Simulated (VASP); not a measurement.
Method: HSE06 screened hybrid, VASP's PBE PAW potentials (set 64) (plane waves; VASP 6.6.1).

VASP ran on this input.

### KPOINTS
```
Regular mesh
0
G
2 2 2
0 0 0
```

### POSCAR
```
K2S
5.3444540
  0.0000000000   0.7071068438   0.7071068438
  0.7071068438   0.0000000000   0.7071068438
  0.7071068438   0.7071068438   0.0000000000
K S
2 1
Cartesian
  0.3535534219   0.3535534219   0.3535534219
  1.0606602658   1.0606602658   1.0606602658
  0.0000000000   0.0000000000   0.0000000000
```

### INCAR
```
# general
SYSTEM   = K2S
PREC     = Accurate
ENCUT    = 400
LREAL    = .FALSE.   # projection in real space or not
LASPH    = .TRUE.   # aspherical one-centre terms
ISYM     = 3

# electronic loop
EDIFF    = 1E-6
NELM     = 100   # most electronic steps
ALGO     = Normal   # blocked Davidson

# smearing
ISMEAR   = 0   # Gaussian
SIGMA    = 0.05

# functional
GGA      = PE   # PBE
LHFCALC  = .TRUE.
AEXX     = 0.25
HFSCREEN = 0.2
PRECFOCK = Fast

# ions
ISIF     = 2

# output
LWAVE    = .FALSE.
LCHARG   = .FALSE.
```

POTCAR, in this order: K_sv S (PBE.64 set). Program: vasp_std.

Gaps are read on the run's mesh, which can miss a band edge.

Question: Predict the energy per atom (σ→0), band gap (on the k-mesh).

Answer: 
```yaml
energy per atom (σ→0): -347.8 kJ/mol-atom
band gap (on the k-mesh): 3.18 eV
```

**OSZICAR**
```
...
DAV:  22    -0.108149177192E+02   -0.17922E-04   -0.50097E-06    72   0.807E-03    0.877E-03
DAV:  23    -0.108149282220E+02   -0.10503E-04   -0.29819E-06    72   0.605E-03    0.610E-03
DAV:  24    -0.108149343550E+02   -0.61330E-05   -0.17640E-06    72   0.455E-03    0.426E-03
DAV:  25    -0.108149379185E+02   -0.35636E-05   -0.10410E-06    72   0.349E-03    0.299E-03
DAV:  26    -0.108149399890E+02   -0.20704E-05   -0.61159E-07    72   0.266E-03    0.211E-03
DAV:  27    -0.108149411853E+02   -0.11963E-05   -0.35819E-07    72   0.203E-03    0.150E-03
DAV:  28    -0.108149418745E+02   -0.68924E-06   -0.20912E-07    72   0.155E-03
   1 F= -.10814942E+02 E0= -.10814942E+02  d E =-.796241E-11
```

The compound is K2S in the antifluorite structure. The cell was not relaxed at this level. The k-mesh is coarse (spacing up to 0.72 per Å, 2π included), so the numbers may not be converged in it.
